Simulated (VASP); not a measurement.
# AsP (P2_1/m) in VASP: vibrations by perturbation theory with PBE

Aim: the vibrations by perturbation theory of AsP with PBE.

All numbers are computed with VASP 6.6.1; they aren't measurements. Logs are shortened: lines on timing, memory, paths and dates and some standing lists are left out, and cuts for length are marked.

## (1) The cell of the first run

The structure is monoclinic, space group P2_1/m (No. 11). Conventional cell: a = 5.971 Å, b = 3.434 Å, c = 6.627 Å, α = 90.00°, β = 112.71°, γ = 90.00°. Within 3.0 Å of P (site symmetry m) lie 2 P at 2.29 Å and 1 As at 2.39 Å. As (site symmetry m) has 1 P at 2.39 Å and 2 As at 2.48 Å within 3.2 Å.

## (2) Vibrations by perturbation theory, PBE

INCAR reads:

```
PREC = Accurate
ENCUT = 500
EDIFF = 1E-8
ISMEAR = 0
SIGMA = 0.01
LREAL = F
LASPH = T
NELM = 120
ALGO = Normal
ISIF = 2
LWAVE = F
LCHARG = F
GGA = PE
IBRION = 8
NSW = 1
LEPSILON = T
GGA_COMPAT = F
```

KPOINTS reads:

```
Automatic mesh
0
Gamma
  6 8 6
```

POSCAR reads:

```
AsP
1.0
    6.5017936825      0.0000000000     -1.2812120812
    0.0000000000      3.4343466189      0.0000000000
   -3.1749638722      0.0000000000      6.2401016390
P As
2 2
Direct
    0.1354448232      0.2500000000      0.5387011486
    0.8645551768      0.7500000000      0.4612988514
    0.3453725508      0.2500000000      0.9646255221
    0.6546274492      0.7500000000      0.0353744779
```

Potentials or basis: VASP PAW PBE potentials, release 64 (P, As).

Command:

```bash
cat potpaw_PBE.64/P/POTCAR potpaw_PBE.64/As/POTCAR > POTCAR
mpirun -np 1 vasp_std > vasp.out
```

OUTCAR:

```text
PREC = Accurate
   ENCUT = 500
   EDIFF = 1E-8
   ISMEAR = 0
   LREAL = F
   LASPH = T
   NELM = 120
   ISIF = 2
   GGA = PE
   IBRION = 8
   NSW = 1
   LEPSILON = T

 ion  position               nearest neighbor table
   1  0.135  0.250  0.539-   2 2.29   2 2.29   3 2.39
   2  0.865  0.750  0.461-   1 2.29   1 2.29   4 2.39
   3  0.345  0.250  0.965-   1 2.39   4 2.48   4 2.48
   4  0.655  0.750  0.035-   2 2.39   3 2.48   3 2.48

  LATTYP: Found a simple monoclinic cell.
 ALAT       =     5.9714639941
 B/A-ratio  =     0.5751264049
 C/A-ratio  =     1.1097490007
 COS(beta)  =    -0.3860565091

  Lattice vectors:

 A1 = (   3.3268298103,   0.0000000000,   4.9588895578)
 A2 = (   0.0000000000,   3.4343466189,   0.0000000000)
 A3 = (  -6.5017936825,   0.0000000000,   1.2812120812)

Analysis of symmetry for initial positions (statically):
=====================================================================
 Subroutine PRICEL returns:
 Original cell was already a primitive cell.

 Routine SETGRP: Setting up the symmetry group for a
 simple monoclinic supercell.

 Subroutine GETGRP returns: Found  4 space group operations
 (whereof  2 operations were pure point group operations)
 out of a pool of  4 trial point group operations.

The static configuration has the point symmetry S_2 .
 The point group associated with its full space group is C_2h.

Analysis of symmetry for dynamics (positions and initial velocities):
=====================================================================
 Subroutine PRICEL returns:
 Original cell was already a primitive cell.

 Routine SETGRP: Setting up the symmetry group for a
 simple monoclinic supercell.

 Subroutine GETGRP returns: Found  4 space group operations
 (whereof  2 operations were pure point group operations)
 out of a pool of  4 trial point group operations.

The dynamic configuration has the point symmetry S_2 .
 The point group associated with its full space group is C_2h.

 Subroutine INISYM returns: Found  4 space group operations
 (whereof  2 operations are pure point group operations),
 and found     1 'primitive' translations

----------------------------------------------------------------------------------------

                                     Primitive cell

  volume of cell :     125.3676

  direct lattice vectors                    reciprocal lattice vectors
     6.501793682  0.000000000 -1.281212081     0.170942715  0.000000000  0.086975658
     0.000000000  3.434346619  0.000000000     0.000000000  0.291176201  0.000000000
    -3.174963872  0.000000000  6.240101639     0.035097805  0.000000000  0.178111564

  length of vectors
     6.626826200  3.434346619  7.001375869     0.191797228  0.291176201  0.181536732

  position of ions in fractional coordinates (direct lattice)
     0.135444823  0.250000000  0.538701149
     0.864555177  0.750000000  0.461298851
     0.345372551  0.250000000  0.964625522
     0.654627449  0.750000000  0.035374478

  ion indices of the primitive-cell ions
   primitive index   ion index
[... 606 lines left out ...]

------------------------ aborting loop because EDIFF is reached ----------------------------------------

--------------------------------------- Ionic step       11  -------------------------------------------

------------------------ aborting loop because EDIFF is reached ----------------------------------------

--------------------------------------- Ionic step       12  -------------------------------------------

 Free energy of the ion-electron system (eV)
  ---------------------------------------------------
  ---------------------------------------------------
  free energy    TOTEN  =        -0.04971957 eV

  energy without entropy =       -0.04971957

------------------------ aborting loop because EDIFF is reached ----------------------------------------

 INTERNAL STRAIN TENSOR  FOR ION    3  DIRECTION 3   (eV/Angst):
 -----------------------------------------------------------------------------
    -0.81090  0.00000  4.88683
     0.00000 -1.07536  0.00000
     4.99795  0.00000-16.82910

 MACROSCOPIC STATIC DIELECTRIC TENSOR (including local field effects in DFT)
 ------------------------------------------------------
           5.015133     0.000000     3.210770
           0.000000    10.570980     0.000000
           3.210772     0.000000     7.659572
 ------------------------------------------------------

 PIEZOELECTRIC TENSOR (including local field effects)  for field in x, y, z        (e  Angst)
          XX          YY          ZZ          XY          YZ          ZX
  --------------------------------------------------------------------------------
  x     0.00000     0.00000     0.00000     0.00000     0.00000     0.00000
  y     0.00000     0.00000     0.00000     0.00000     0.00000     0.00000
  z     0.00000     0.00000     0.00000     0.00000     0.00000     0.00000

 PIEZOELECTRIC TENSOR (including local field effects)  for field in x, y, z        (C/m^2)
          XX          YY          ZZ          XY          YZ          ZX
  --------------------------------------------------------------------------------
  x     0.00000     0.00000     0.00000     0.00000     0.00000     0.00000
  y     0.00000     0.00000     0.00000     0.00000     0.00000     0.00000
  z     0.00000     0.00000     0.00000     0.00000     0.00000     0.00000

 BORN EFFECTIVE CHARGES (including local field effects) (in |e|, cummulative output)
 ---------------------------------------------------------------------------------
 ion    1
    1    -0.11468     0.00000    -0.00953
    2     0.00000     0.03124     0.00000
    3    -0.07787     0.00000    -0.14397
 ion    2
    1    -0.11468     0.00000    -0.00953
    2     0.00000     0.03124     0.00000
    3    -0.07787     0.00000    -0.14397
 ion    3
    1     0.11468     0.00000     0.00953
    2     0.00000    -0.03124     0.00000
    3     0.07787     0.00000     0.14397
 ion    4
    1     0.11468     0.00000     0.00953
    2     0.00000    -0.03124     0.00000
    3     0.07787     0.00000     0.14397

 INTERNAL STRAIN TENSOR FOR ION    4 for displacements in x,y,z  (eV/Angst):
          X           Y           Z          XY          YZ          ZX
  --------------------------------------------------------------------------------
  x   -18.70626    -8.03890    -1.32211     0.00000     0.00000     3.77686
  y     0.00000     0.00000     0.00000   -11.71998     4.03633     0.00000
  z     0.81090     1.07536    16.82910     0.00000     0.00000    -4.88683

 SECOND DERIVATIVES (NOT SYMMETRIZED)
 ------------------------------------
               1X          1Y          1Z          2X          2Y          2Z          3X          3Y          3Z          4X          4Y          4Z
  1X   -12.349333    0.000000    0.411514   11.457374    0.000000   -0.579350    1.371313    0.000000   -1.432455   -0.479353    0.000000    1.600291
  1Y     0.000000   -8.458263    0.000000    0.000000    7.791817    0.000000    0.000000    0.981079    0.000000    0.000000   -0.314633    0.000000
  1Z     0.414931    0.000000  -10.504585   -0.584679    0.000000    2.585227   -1.710921    0.000000    8.308530    1.880669    0.000000   -0.389171
  2X    11.457374    0.000000   -0.579350  -12.349333    0.000000    0.411514   -0.479353    0.000000    1.600291    1.371313    0.000000   -1.432455
  2Y     0.000000    7.791817    0.000000    0.000000   -8.458263    0.000000    0.000000   -0.314633    0.000000    0.000000    0.981079    0.000000
  2Z    -0.584679    0.000000    2.585227    0.414931    0.000000  -10.504585    1.880669    0.000000   -0.389171   -1.710921    0.000000    8.308530
  3X     1.373548    0.000000   -1.717507   -0.477770    0.000000    1.876651  -11.848623    0.000000    1.097730   10.952845    0.000000   -1.256875
  3Y     0.000000    0.978963    0.000000    0.000000   -0.315011    0.000000    0.000000   -8.306795    0.000000    0.000000    7.642842    0.000000
  3Z    -1.430956    0.000000    8.308264    1.603330    0.000000   -0.387797    1.087732    0.000000   -9.682111   -1.260106    0.000000    1.761644
  4X    -0.477770    0.000000    1.876651    1.373548    0.000000   -1.717507   10.952845    0.000000   -1.256875  -11.848623    0.000000    1.097730
  4Y     0.000000   -0.315011    0.000000    0.000000    0.978963    0.000000    0.000000    7.642842    0.000000    0.000000   -8.306795    0.000000
  4Z     1.603330    0.000000   -0.387797   -1.430956    0.000000    8.308264   -1.260106    0.000000    1.761644    1.087732    0.000000   -9.682111

 Eigenvectors and eigenvalues of the dynamical matrix
 ----------------------------------------------------

   1 f  =   13.888639 THz    87.264894 2PiTHz  463.275140 cm-1    57.438771 meV
             X         Y         Z           dx          dy          dz
     -0.829722  0.858587  3.188016     0.681892   -0.000000   -0.129490
      4.156552  2.575760  1.770873    -0.681892    0.000000    0.129490
     -0.817110  0.858587  5.576866    -0.080949    0.000000    0.108179
      4.143940  2.575760 -0.617976     0.080949   -0.000000   -0.108179
[... 71 lines left out ...]
  12 f/i=    0.004302 THz     0.027031 2PiTHz    0.143501 cm-1     0.017792 meV
             X         Y         Z           dx          dy          dz
     -0.829722  0.858587  3.188016    -0.351824   -0.000000   -0.151415
      4.156552  2.575760  1.770873    -0.351824   -0.000000   -0.151415
     -0.817110  0.858587  5.576866    -0.545608   -0.000000   -0.235809
      4.143940  2.575760 -0.617976    -0.545608   -0.000000   -0.235809

--------------------------------------------------------------------------------------------------------

 MACROSCOPIC STATIC DIELECTRIC TENSOR IONIC CONTRIBUTION
 ------------------------------------------------------
           0.042528    -0.000000     0.028275
          -0.000000     0.004234     0.000000
           0.028275     0.000000     0.025708
 ------------------------------------------------------

 ELASTIC MODULI CONTR FROM IONIC RELAXATION (kBar)
 Direction    XX          YY          ZZ          XY          YZ          ZX
 --------------------------------------------------------------------------------
 XX        -674.3079   -246.6955     92.9176     -0.0000      0.0000     73.7489
 YY        -246.6955    -95.4012      4.5967     -0.0000      0.0000     34.2074
 ZZ          92.9176      4.5967   -684.4302     -0.0000      0.0000    201.1619
 XY          -0.0000     -0.0000     -0.0000   -340.2394    122.9520      0.0000
 YZ           0.0000      0.0000      0.0000    122.9520    -44.6106     -0.0000
 ZX          73.7489     34.2074    201.1619      0.0000     -0.0000    -89.3933
 --------------------------------------------------------------------------------

 PIEZOELECTRIC TENSOR IONIC CONTR  for field in x, y, z        (C/m^2)
          XX          YY          ZZ          XY          YZ          ZX
  --------------------------------------------------------------------------------
  x     0.00000     0.00000    -0.00000     0.00000    -0.00000     0.00000
  y     0.00000     0.00000    -0.00000     0.00000    -0.00000    -0.00000
  z     0.00000     0.00000    -0.00000     0.00000    -0.00000     0.00000
```

It took 81 min on 1 thread of Intel Xeon 8259CL, shared host; peak memory 0.81 GiB.

What came out:

| Item | Value |
| --- | --- |
| Electronic dielectric tensor (diagonal) | 5.02, 10.57, 7.66 |
| Born charges (mean of the diagonal) | P -0.08; As +0.08 e |
| Highest phonon frequency at Γ | 463 cm⁻¹ |

Phonon frequencies in cm⁻¹ (negative: imaginary):
```tsv
q point	frequencies
(0.000, 0.000, 0.000)	0 0 0 91 105 127 239 274 314 377 379 463
```

Electronic dielectric tensor:
```
 5.02  0.00  3.21
 0.00 10.57  0.00
 3.21  0.00  7.66
```

Born effective charge tensors (e):
atom 1, P
```
-0.11  0.00 -0.01
 0.00  0.03  0.00
-0.08  0.00 -0.14
```
atom 2, P
```
-0.11  0.00 -0.01
 0.00  0.03  0.00
-0.08  0.00 -0.14
```
atom 3, As
```
 0.11  0.00  0.01
 0.00 -0.03  0.00
 0.08  0.00  0.14
```
atom 4, As
```
 0.11  0.00  0.01
 0.00 -0.03  0.00
 0.08  0.00  0.14
```
